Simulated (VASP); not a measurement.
Input:

```
CELL_PARAMETERS angstrom
      0.00000     2.71741     2.71741
      2.71741     0.00000     2.71741
      2.71741     2.71741     0.00000
ATOMIC_POSITIONS crystal
  Ce 0.00000 0.00000 0.00000
  O  0.25000 0.25000 0.25000
  O  0.75000 0.75000 0.75000
```

The numbers are results of r2SCAN meta-GGA, VASP's PBE PAW potentials (set 64) (plane waves; VASP), not measurements. Run with 600 eV cut-off, 10×10×10 Γ-centred mesh, Gaussian smearing of 0.050 eV, potentials Ce O.

Stress in GPa, positive for a compressed cell; the cube axes lie along x, y and z, and the ions stay on their sites.

```json
[
 {"strain": "none", "σxx": "0.05", "σyy": "0.05", "σzz": "0.05"},
 {"strain": "εzz = +0.5 %", "σxx": "-0.46", "σyy": "-0.46", "σzz": "-1.74"},
 {"strain": "εzz = -0.5 %", "σxx": "0.59", "σyy": "0.59", "σzz": "1.89"},
 {"strain": "εzz = +1.0 %", "σxx": "-0.97", "σyy": "-0.97", "σzz": "-3.50"},
 {"strain": "εzz = -1.0 %", "σxx": "1.15", "σyy": "1.15", "σzz": "3.75"},
 {"strain": "εzz = +1.5 %", "σxx": "-1.45", "σyy": "-1.45", "σzz": "-5.23"},
 {"strain": "εzz = -1.5 %", "σxx": "1.74", "σyy": "1.74", "σzz": "5.67"},
 {"strain": "εzz = +2.0 %", "σxx": "-1.92", "σyy": "-1.92", "σzz": "-6.93"},
 {"strain": "εzz = -2.0 %", "σxx": "2.35", "σyy": "2.35", "σzz": "7.62"}
]
```

Question: Fit C11 and C12 to these rows, and predict the stress for εzz = -3.0 %.

Answer: Least squares on Δσ_i = −C11 ε_i − C12 (ε_j + ε_k) over all components shown gives C11 = 363 GPa and C12 = 106 GPa, and so σxx, σyy, σzz = 3.24, 3.24, 10.95 GPa. The run gave 3.61, 3.61, 11.63 GPa; the difference holds the non-linear terms and numerical noise.

Left out are shears, moved atoms, failed runs and, from the fit, strains over 2.0 %.

The compound is CeO2 in the fluorite structure. The run is not spin-polarised, so no magnetic state was tried.
